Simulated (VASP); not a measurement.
These are PBE GGA, VASP's PBE PAW potentials (set 64) (plane waves; VASP) values and carry that method's errors.

VASP ran on this input.

### INCAR
```
SYSTEM = Sc
PREC = Accurate
ENCUT = 520
EDIFF = 1E-7
NELM = 100
ALGO = Normal
LREAL = .FALSE.
LASPH = .TRUE.
ISMEAR = 0
SIGMA = 0.05
GGA = PE
LMAXMIX = 4
LWAVE = .FALSE.
LCHARG = .FALSE.
LORBIT = 11
ICHARG = 11
```

File POSCAR:
```
Sc
1
    1.6594226978    -2.8742043366    -0.0000000000
    1.6594226978     2.8742043366    -0.0000000000
   -0.0000000000    -0.0000000000     5.1618118800
Sc
2
Direct
  0.3333330000   0.6666670000   0.2500000000
  0.6666670000   0.3333330000   0.7500000000
```

File KPOINTS:
```
k-points along high-symmetry lines
10
Line-mode
Reciprocal
  0.000000   0.000000   0.000000 ! GAMMA
  0.000000   0.500000   0.000000 ! M

  0.000000   0.500000   0.000000 ! M
 -0.333333   0.666667   0.000000 ! K

 -0.333333   0.666667   0.000000 ! K
  0.000000   0.000000   0.000000 ! GAMMA

  0.000000   0.000000   0.000000 ! GAMMA
  0.000000   0.000000   0.500000 ! A

  0.000000   0.000000   0.500000 ! A
  0.000000   0.500000   0.500000 ! L

  0.000000   0.500000   0.500000 ! L
 -0.333333   0.666667   0.500000 ! H

 -0.333333   0.666667   0.500000 ! H
  0.000000   0.000000   0.500000 ! A

  0.000000   0.500000   0.500000 ! L
  0.000000   0.500000   0.000000 ! M

 -0.333333   0.666667   0.500000 ! H
 -0.333333   0.666667   0.000000 ! K
```

POTCAR, in this order: Sc_sv (PBE.64 set). Program: vasp_std. Read from the step before: CHGCAR.

The run wrote:

**OSZICAR**
```
       N       E                     dE             d eps       ncg     rms          rms(c)
DAV:   1     0.398544950440E+03    0.39854E+03   -0.11374E+04  2716   0.158E+03
DAV:   2     0.872066770495E+01   -0.38982E+03   -0.38441E+03  3596   0.656E+02
DAV:   3    -0.118737888085E+02   -0.20594E+02   -0.19736E+02  4386   0.179E+02
DAV:   4    -0.126640033242E+02   -0.79021E+00   -0.66299E+00  4116   0.244E+01
DAV:   5    -0.126777930135E+02   -0.13790E-01   -0.13780E-01  4446   0.356E+00
DAV:   6    -0.126780324886E+02   -0.23948E-03   -0.23947E-03  4127   0.459E-01
DAV:   7    -0.126780454519E+02   -0.12963E-04   -0.12963E-04  4393   0.731E-02
DAV:   8    -0.126780455897E+02   -0.13781E-06   -0.13802E-06  4288   0.112E-02
DAV:   9    -0.126780455939E+02   -0.41500E-08   -0.39634E-08  3055   0.232E-03
   1 F= -.12678046E+02 E0= -.12675059E+02  d E =-.597399E-02
```

### OUTCAR
```
 val. band max:        3.7438474740   @ k =   0.0000   0.5000   0.4444

 cond. band min:       3.7539045214   @ k =   0.0000   0.5000   0.5000



 k-point     1 :       0.0000    0.0000    0.0000
  band No.  band energies     occupation
      1     -45.7294      2.00000
      2     -45.6576      2.00000
      3     -24.5582      2.00000
      4     -24.2189      2.00000
      5     -24.2189      2.00000
      6     -24.1516      2.00000
      7     -24.1516      2.00000
      8     -24.1202      2.00000
      9      -1.4443      2.00000
     10       2.0536      2.00000
     11       4.3113      0.00000
     12       5.2758      0.00000
     13       5.2758      0.00000
     14       5.5461      0.00000
     15       5.7277      0.00000

 k-point     2 :       0.0000    0.0556    0.0000
  band No.  band energies     occupation
      1     -45.7279      2.00000
      2     -45.6572      2.00000
      3     -24.5542      2.00000
      4     -24.2266      2.00000
      5     -24.2216      2.00000
      6     -24.1597      2.00000
      7     -24.1526      2.00000
      8     -24.1221      2.00000
      9      -1.3770      2.00000
     10       2.1098      2.00000
     11       4.2486      0.00000
     12       5.1380      0.00000
     13       5.3246      0.00000
     14       5.6440      0.00000
     15       5.6986      0.00000

 k-point     3 :       0.0000    0.1111    0.0000
  band No.  band energies     occupation
      1     -45.7237      2.00000
      2     -45.6558      2.00000
      3     -24.5423      2.00000
      4     -24.2488      2.00000
      5     -24.2293      2.00000
      6     -24.1830      2.00000
      7     -24.1555      2.00000
      8     -24.1279      2.00000
      9      -1.1777      2.00000
     10       2.2707      2.00000
     11       4.0836      0.00000
     12       4.8784      0.00000
     13       5.4690      0.00000
     14       5.5602      0.00000
     15       5.8088      0.00000

...
```

The density is held fixed in this step, so its total energy and stress have no physical meaning.

The crystal is Sc in the hcp structure, a metal: the "val. band max" and "cond. band min" in the log are only the sampled levels on either side of the Fermi level, not the edges of a gap. It was relaxed first.
